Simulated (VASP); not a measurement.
Output of a VASP run:

File OSZICAR:
```
       N       E                     dE             d eps       ncg     rms          rms(c)
DAV:   1     0.898371792089E+02    0.89837E+02   -0.77736E+03 12152   0.111E+03
DAV:   2    -0.182278140118E+02   -0.10806E+03   -0.10161E+03 14344   0.304E+02
DAV:   3    -0.225960095123E+02   -0.43682E+01   -0.43012E+01 16836   0.555E+01
DAV:   4    -0.227662844661E+02   -0.17027E+00   -0.17019E+00 15676   0.107E+01
DAV:   5    -0.227714617313E+02   -0.51773E-02   -0.51771E-02 17496   0.150E+00    0.236E+01
DAV:   6    -0.194912965187E+02    0.32802E+01   -0.15334E+01 13680   0.282E+01    0.925E+00
DAV:   7    -0.193990508812E+02    0.92246E-01   -0.61485E-01 14324   0.644E+00    0.666E+00
DAV:   8    -0.193959432523E+02    0.31076E-02   -0.11357E-01 13504   0.317E+00    0.154E+00
DAV:   9    -0.193919148922E+02    0.40284E-02   -0.27455E-02 15184   0.109E+00    0.464E-01
DAV:  10    -0.193922174341E+02   -0.30254E-03   -0.18420E-03 14024   0.545E-01    0.357E-01
DAV:  11    -0.193920512129E+02    0.16622E-03   -0.57808E-04 13780   0.188E-01    0.169E-02
DAV:  12    -0.193920487132E+02    0.24997E-05   -0.10309E-05 17536   0.347E-02    0.985E-03
DAV:  13    -0.193920483971E+02    0.31616E-06   -0.20812E-07  7800   0.460E-03
   1 F= -.19392048E+02 E0= -.19388803E+02  d E =-.649145E-02
```

### OUTCAR
```
------------------------ aborting loop because EDIFF is reached ----------------------------------------
  FORCE on cell =-STRESS in cart. coord.  units (eV):
  Direction    XX          YY          ZZ          XY          YZ          ZX
  --------------------------------------------------------------------------------------
  Total        2.1386476      2.2191295      2.1388339      0.0076002     -0.0078209      0.0015130
  in kB      139.1933684    144.4315141    139.2054969      0.4946557     -0.5090198      0.0984723
  external PRESSURE =     140.9434598 kB  Pullay stress =       0.0000000 kB
  volume of cell :       24.62
      direct lattice vectors                 reciprocal lattice vectors
     0.000000000  2.308875000  2.308875000    -0.216555682  0.216555682  0.216555682
     2.308875000  0.000000000  2.308875000     0.216555682 -0.216555682  0.216555682
     2.308875000  2.308875000  0.000000000     0.216555682  0.216555682 -0.216555682
 POSITION                                       TOTAL-FORCE (eV/Angst)
 -----------------------------------------------------------------------------------
      2.31273      4.59761      2.30490        -0.067096      0.347359      0.069061
      2.30502      2.32901      2.31285         0.067096     -0.347359     -0.069061
 -----------------------------------------------------------------------------------
    total drift:                                0.000003     -0.000016     -0.000003
  FREE ENERGIE OF THE ION-ELECTRON SYSTEM (eV)
  ---------------------------------------------------
  free  energy   TOTEN  =       -19.3920483971 eV

  energy  without entropy=      -19.3855569503  energy(sigma->0) =      -19.38880267
```
(Selected blocks of OUTCAR.)

File POSCAR:
```
ZrC
1
    0.0000000000     2.3088750000     2.3088750000
    2.3088750000     0.0000000000     2.3088750000
    2.3088750000     2.3088750000     0.0000000000
Zr C
1 1
Direct
 -0.0060560000   0.0043360000  -0.0026650000
  0.5060560000   0.4956640000   0.5026650000
```

Q: Write an INCAR and KPOINTS that could have produced this output.

A: This is not unique; one that fits is the input of the run itself, PBE GGA, plane waves, VASP's PBE PAW potentials (set 64).

INCAR:
```
SYSTEM = ZrC
PREC = Accurate
ENCUT = 400
EDIFF = 1E-6
NELM = 100
ALGO = Normal
LREAL = .FALSE.
LASPH = .TRUE.
ISMEAR = 0
SIGMA = 0.2
GGA = PE
LMAXMIX = 4
LWAVE = .FALSE.
LCHARG = .FALSE.
ISIF = 2
```

File KPOINTS:
```
Automatic
0
Gamma
10 10 10
```

POTCAR, in this order: Zr_sv C (PBE.64 set). Program: vasp_std.

At this cut-off the stress carries a Pulay error, which pulls relaxed volumes low.

The structure is a typed ZrC crystal (Fm-3m). The cell was not relaxed at this level, atoms are displaced from their ideal sites.
